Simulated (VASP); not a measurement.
**A VASP study of SiGeC2 (PW91): structure first, properties next**

Aim: relax SiGeC2, then compute properties on the relaxed cell. The steps: rough relaxation of the start cell, relaxing cell and atoms (PW91), single point with fields (PW91), bands along the symmetry lines (PW91), total and projected DOS (PW91), volume scan with PW91, fit for PW91, field gradients at the nuclei (PW91) and response to an electric field (PW91). The cell is invented: it takes the structure of COD entry 1011031, SiC (space group 216 there), with some of its atoms replaced by other elements, volume scaled by an estimate. It may not be a known or stable phase.

Calculated with VASP 6.6.1; PW91; plane waves and PAW (Ge_d, Si, C); invented cell.

### Step 1. The structure

Before any relaxation, the start is as follows. It takes space group R3m (No. 160, trigonal). Conventional cell: a = 3.124 Å, b = 3.124 Å, c = 15.306 Å, α = 90.00°, β = 90.00°, γ = 120.00°. Nearest to Ge lie 4 C at 1.91 Å. Si has 4 C at 1.91 Å nearest. Nearest to C lie 1 Si at 1.91 Å and 3 Ge at 1.91 Å. Nearest to C lie 1 Ge at 1.91 Å and 3 Si at 1.91 Å. It derives from SiC. it takes the structure of COD entry 1011031, SiC (space group 216 there), with some of its atoms replaced by other elements, volume scaled by an estimate. Farther neighbours are not listed.

Structure file:

```xyz
4
Lattice="1.5621 0.9019 5.1019 -1.5621 0.9019 5.1019 0.0000 -1.8038 5.1019" Properties=species:S:1:pos:R:3 pbc="T T T"
Ge    0.0000    0.0000    7.6529
Si    0.0000    0.0000    0.0000
C     0.0000    0.0000    1.9132
C     0.0000    0.0000    9.5661
```

### Step 2. Rough relaxation of the start cell

The start is only an estimate, so a cheap relaxation brings it near a minimum before any careful run. PW91 is the forerunner of PBE and gives much the same.

Contents of INCAR:

```
SYSTEM = SiGeC2
PREC = Normal
ENCUT = 520
EDIFF = 1E-05
NELM = 60
ISMEAR = -1
SIGMA = 0.05
LREAL = .FALSE.
ALGO = Fast
GGA = 91
NBANDS = 19
LORBIT = 11
LWAVE = .FALSE.
LCHARG = .FALSE.
KPAR = 2
IBRION = 2
NSW = 40
ISIF = 3
EDIFFG = -0.04
```

Contents of POSCAR:

```
SiGeC2
1.0
    1.5621450000      0.9019050000      5.1019430000
   -1.5621450000      0.9019050000      5.1019430000
    0.0000000000     -1.8038090000      5.1019430000
Ge Si C
1 1 2
Direct
    0.5000000000      0.5000000000      0.5000000000
    0.0000000000      0.0000000000      0.0000000000
    0.1250000000      0.1250000000      0.1250000000
    0.6250000000      0.6250000000      0.6250000000
```

Contents of KPOINTS:

```
Automatic mesh
0
Gamma
6 6 6
0 0 0
```

PAW data sets: Ge_d, Si and C (PBE family, release 64).

Run with:

```console
$ mpirun -np 2 vasp_std
```

The log of the run:

```text
[banner, memory and clock lines left out]
running    2 mpi-ranks, on    1 nodes
 distrk:  each k-point on    1 cores,    2 groups
 distr:  one band on    1 cores,    1 groups

 POSCAR found type information on POSCAR GeSiC
 POSCAR found :  3 types and       4 ions
|                                                                             |
|               ----> ADVICE to this user running VASP <----                  |
|                                                                             |
|     You enforced a specific xc type in the INCAR file but a different       |
|     [... a line on the potential file left out ...]
|     I HOPE YOU KNOW WHAT YOU ARE DOING!                                     |
|                                                                             |

 LDA part: xc-table for (Slater(with rela. corr.)+CA(PZ))
 , standard interpolation
 POSCAR, INCAR and KPOINTS ok, starting setup
 FFT: planning ... GRIDC
 FFT: planning ... GRID_SOFT
 FFT: planning ... GRID
 WAVECAR not read
 entering main loop
       N       E                     dE             d eps       ncg     rms          rms(c)
DAV:   1     0.180851065746E+03    0.18085E+03   -0.13108E+04  1417   0.288E+03
DAV:   2    -0.715387785460E+01   -0.18800E+03   -0.17813E+03  1333   0.630E+02
DAV:   3    -0.306570965521E+02   -0.23503E+02   -0.23260E+02  1387   0.127E+02
DAV:   4    -0.314909286135E+02   -0.83383E+00   -0.83219E+00  1708   0.248E+01
DAV:   5    -0.315013322777E+02   -0.10404E-01   -0.10401E-01  1525   0.296E+00    0.114E+01
RMM:   6    -0.277505771823E+02    0.37508E+01   -0.75383E+00  1460   0.147E+01    0.456E+00
RMM:   7    -0.277771084913E+02   -0.26531E-01   -0.26001E+00  1405   0.801E+00    0.247E+00
RMM:   8    -0.277655195648E+02    0.11589E-01   -0.31740E-01  1458   0.496E+00    0.805E-01
RMM:   9    -0.277363571226E+02    0.29162E-01   -0.54880E-02  1448   0.185E+00    0.162E-01
RMM:  10    -0.277381713409E+02   -0.18142E-02   -0.22660E-02  1450   0.910E-01    0.175E-01
RMM:  11    -0.277376350458E+02    0.53630E-03   -0.37904E-03  1465   0.544E-01    0.439E-02
RMM:  12    -0.277376425705E+02   -0.75248E-05   -0.59480E-04  1551   0.225E-01    0.120E-02
RMM:  13    -0.277376525807E+02   -0.10010E-04   -0.11457E-04  1423   0.956E-02    0.100E-02
RMM:  14    -0.277376542369E+02   -0.16562E-05   -0.15095E-05   909   0.291E-02
   1 F= -.27737654E+02 E0= -.27737654E+02  d E =-.277377E+02
 curvature:   0.00 expect dE= 0.000E+00 dE for cont linesearch  0.000E+00
 trial: gam= 0.00000 g(F)=  0.249E+00 g(S)=  0.340E+00 ort = 0.000E+00 (trialstep = 0.100E+01)
 search vector abs. value=  0.589E+00
 bond charge predicted
       N       E                     dE             d eps       ncg     rms          rms(c)
DAV:   1    -0.294961114774E+02   -0.17585E+01   -0.59112E+01  1583   0.148E+02    0.792E+00
RMM:   2    -0.282730916603E+02    0.12230E+01   -0.24135E+00  1445   0.194E+01    0.431E+00
RMM:   3    -0.278032721942E+02    0.46982E+00   -0.12669E+00  1434   0.134E+01    0.573E-01
RMM:   4    -0.277992598277E+02    0.40124E-02   -0.17994E-01  1456   0.401E+00    0.510E-01
RMM:   5    -0.277991228093E+02    0.13702E-03   -0.47800E-02  1523   0.188E+00    0.405E-01
RMM:   6    -0.277991313014E+02   -0.84921E-05   -0.80783E-03  1473   0.106E+00    0.114E-01
RMM:   7    -0.277990574649E+02    0.73836E-04   -0.32888E-03  1528   0.521E-01    0.421E-02
RMM:   8    -0.277991021226E+02   -0.44658E-04   -0.46537E-04  1497   0.166E-01    0.186E-02
RMM:   9    -0.277991086677E+02   -0.65451E-05   -0.77067E-05  1223   0.742E-02
   2 F= -.27799109E+02 E0= -.27799109E+02  d E =-.614544E-01
[...]
3 F= -.27892314E+02 E0= -.27892314E+02  d E =-.154660E+00
[...]
4 F= -.27892318E+02 E0= -.27892318E+02  d E =-.154664E+00
[...]
5 F= -.27897289E+02 E0= -.27897289E+02  d E =-.497134E-02
 trial-energy change:   -0.004971  1 .order   -0.004272   -0.012956    0.004413
 step:   0.7132(harm=  0.6764)  dis= 0.01064  next Energy=   -27.897754 (dE=-0.544E-02)
 bond charge predicted
       N       E                     dE             d eps       ncg     rms          rms(c)
DAV:   1    -0.278985574471E+02   -0.12738E-02   -0.57648E-02  1547   0.290E+00    0.179E-01
RMM:   2    -0.278979272138E+02    0.63023E-03   -0.12950E-03  1413   0.433E-01    0.932E-02
RMM:   3    -0.278977268098E+02    0.20040E-03   -0.42800E-04  1413   0.239E-01    0.208E-02
RMM:   4    -0.278977119053E+02    0.14904E-04   -0.50485E-05  1287   0.623E-02    0.101E-02
RMM:   5    -0.278977093405E+02    0.25649E-05   -0.96720E-06   815   0.308E-02
   6 F= -.27897709E+02 E0= -.27897709E+02  d E =-.539143E-02
 curvature:  -0.33 expect dE=-0.971E-04 dE for cont linesearch -0.210E-07
 trial: gam= 0.02244 g(F)=  0.130E-03 g(S)=  0.163E-03 ort = 0.302E-04 (trialstep = 0.868E+00)
 search vector abs. value=  0.301E-03
 reached required accuracy - stopping structural energy minimisation
```

It took 75 s on 2 MPI ranks of AMD EPYC 7R43, shared host; peak memory 0.29 GiB.

The logs omit lines about the potential files and the build; timing stands in the text.

Parts of OUTCAR (step 2):

```text
ion  position               nearest neighbor table
   1  0.500  0.500  0.500-   4 1.91   3 1.91   3 1.91   3 1.91
   2  0.000  0.000  0.000-   3 1.91   4 1.91   4 1.91   4 1.91
   3  0.125  0.125  0.125-   2 1.91   1 1.91   1 1.91   1 1.91
   4  0.625  0.625  0.625-   1 1.91   2 1.91   2 1.91   2 1.91

  LATTYP: Found a trigonal (rhomboedric) cell.
 ALAT       =     5.4114279082
 COS(alpha) =     0.8333332650

 Subroutine GETGRP returns: Found  6 space group operations
 (whereof  6 operations were pure point group operations)

The static configuration has the point symmetry C_3v.

 Found     32 irreducible k-points:

   k-points           NKPTS =     32   k-points in BZ     NKDIM =     32   number of bands    NBANDS=     19

   dimension x,y,z NGX =    30 NGY =   30 NGZ =   30
   dimension x,y,z NGXF=    60 NGYF=   60 NGZF=   60

   ENCUT  =  520.0 eV  38.22 Ry    6.18 a.u.  10.06 10.06 10.06*2*pi/ulx,y,z

   NELECT =      26.0000    total number of electrons

 k-points in reciprocal lattice and weights: Automatic mesh
   0.00000000  0.00000000  0.00000000       0.005
   0.16666667  0.00000000 -0.00000000       0.028
   0.33333333 -0.00000000  0.00000000       0.028
   0.50000000 -0.00000000 -0.00000000       0.014
   0.16666667  0.16666667 -0.00000000       0.028
   0.33333333  0.16666667 -0.00000000       0.056
   0.50000000  0.16666667  0.00000000       0.056
  -0.33333333  0.16666667 -0.00000000       0.056
  -0.16666667  0.16666667  0.00000000       0.028
[...]
-0.33333333  0.50000000  0.33333333       0.028
   0.50000000  0.50000000  0.50000000       0.005

 average (electrostatic) potential at core
       1 -71.2794       2 -81.6028       3 -46.2585       4 -46.2412

 E-fermi :   8.0978

 k-point     1 :       0.0000    0.0000    0.0000
  band No.  band energies     occupation
    ...
      9       6.0063      2.00000
     10       6.0063      2.00000
     11       7.2399      2.00000
     12       7.3634      2.00000
     13       7.3634      2.00000
     14      11.4043      0.00000
     15      11.9912      0.00000
     16      13.8485      0.00000
     17      13.8490      0.00000
     18      13.8846      0.00000
    ...

 k-point     2 :       0.1667    0.0000   -0.0000
  band No.  band energies     occupation
    ...
      9       3.9993      2.00000
     10       5.3692      2.00000
     11       5.5624      2.00000
     12       6.6243      2.00000
     13       6.7778      2.00000
     14      12.0330      0.00000
     15      12.6743      0.00000
     16      13.1153      0.00000
     17      14.2699      0.00000
     18      14.8415      0.00000
    ...

 k-point     3 :       0.3333   -0.0000    0.0000
  band No.  band energies     occupation
    ...
      9       1.7330      2.00000
     10       2.3610      2.00000
     11       4.9160      2.00000
     12       5.2954      2.00000
     13       5.4826      2.00000
     14      10.9267      0.00000
     15      11.8966      0.00000
     16      13.6946      0.00000
     17      15.4470      0.00000
     18      15.8413      0.00000
    ...

  Total        0.0128658      0.0128658      0.1147476      0.0000000      0.0000000      0.0000000
  in kB        0.4545714      0.4545712      4.0542365      0.0000000      0.0000003      0.0000000
  external PRESSURE =       1.6544597 kB  Pullay stress =       0.0000000 kB

  energy-cutoff  :      520.00
  volume of cell :       45.35
      direct lattice vectors                 reciprocal lattice vectors
     1.588620851  0.917190842  5.186973552     0.314738410  0.181714341  0.064263538
    -1.588620851  0.917190842  5.186973552    -0.314738410  0.181714341  0.064263538
     0.000000000 -1.834380651  5.186973549     0.000000000 -0.363428682  0.064263574

 POSITION                                       TOTAL-FORCE (eV/Angst)
 -----------------------------------------------------------------------------------
      0.00000      0.00000      7.77401         0.000000      0.000000      0.001460
      0.00000      0.00000      0.00738         0.000000     -0.000000     -0.034833
      0.00000      0.00000      1.89048         0.000000     -0.000000     -0.004697
      0.00000      0.00000      9.77929         0.000000      0.000000      0.038070
 -----------------------------------------------------------------------------------
    total drift:                               -0.000000     -0.000006     -0.002409

  FREE ENERGIE OF THE ION-ELECTRON SYSTEM (eV)
  ---------------------------------------------------
  free  energy   TOTEN  =       -27.8977093405 eV

  energy  without entropy=      -27.8977093244  energy(sigma->0) =      -27.89770933

 reached required accuracy - stopping structural energy minimisation

 total charge
# of ion       s       p       d       tot
------------------------------------------
    1        1.057   1.392  10.200  12.649
    2        0.703   0.936   0.000   1.639
    3        0.837   1.641   0.000   2.478
    4        0.831   1.629   0.000   2.459
--------------------------------------------------
tot          3.427   5.598  10.200  19.225

[... 3 further parts left out ...]
```

The gap is read on the k-mesh alone, so it is an upper bound where the band edges lie off the mesh. This relaxation is a rough one on cheap settings, only to bring the start near its minimum. The PAW data sets were made with PBE, which is usual practice but a small mismatch for other functionals. The run keeps the 6 symmetry operations of its start, so it cannot find a distortion of lower symmetry.

Relaxation path:

```csv
step,energy less that of the first step (eV),largest force (eV/Å),pressure (GPa),volume (Å³)
1,0.0000,1.5977,11.39,43.13
2,-0.0615,0.5558,-9.55,48.09
3,-0.1547,0.3131,-1.61,45.79
4,-0.1547,0.3342,-1.23,45.73
5,-0.1596,0.0880,0.82,45.24
6,-0.1601,0.0381,0.17,45.35
```

```csv
"conventional cell, symmetrised",before,after,change
a (Å),3.124,3.177,+1.7 %
b (Å),3.124,3.177,+1.7 %
c (Å),15.306,15.561,+1.7 %
volume (Å³/atom),10.78,11.34,+5.1 %
```

The atoms that moved most (Å, as changes of fractional coordinates times the final cell):

```csv
atom,dx,dy,dz,length
C3,0.000,0.000,-0.055,0.055
C4,0.000,0.000,0.054,0.054
Si2,0.000,0.000,0.007,0.007
Ge1,0.000,0.000,-0.006,0.006
```

The relaxed structure:

```
Ge Si C
1.0
     1.58862    0.91719    5.18697
    -1.58862    0.91719    5.18697
     0.00000   -1.83438    5.18697
Ge Si C
1 1 2
Direct
  0.49959 0.49959 0.49959
  0.00047 0.00047 0.00047
  0.12149 0.12149 0.12149
  0.62845 0.62845 0.62845
```

This step gave:

```
electrons                       : 26
bands                           : 19
irreducible k-points            : 32
symmetry operations             : 6
free energy (TOTEN)             : -27.90 eV
Fermi energy                    : 8.098 eV
pressure                        : 0.1654 GPa
metallic                        : no
valence top at k                : 0, 0, 0
conduction bottom at k          : 0.5, 0.5, 0
least direct gap at k           : 0.5, 0.5, 0
SCF cycles over all ionic steps : 46
gap on the k-mesh               : 1.476 eV
least direct gap on the k-mesh  : 2.742 eV
```

It ends with a largest force of 0.038 eV/Å and a pressure of 0.17 GPa.

[end of part 1 of 6]

[Lines on the potential files, build, host, timing and source positions are cut from VASP's logs without a mark.]

[Logs are printed without paths, hosts, clocks, repeated set-up lines and the standing remarks that a program may print on its own settings, such as how far it seeks lower states.]

[Hosts, paths, dates, database ids (printed as entryN), source tags and the programs' standing remarks are cut or masked in the printed files.]

[A measured line is paired with the nearest computed mode of its activity, which favours agreement.]

[In band tables of VASP the shares of atoms and orbitals are scaled to a sum of 1 inside the atoms' spheres.]
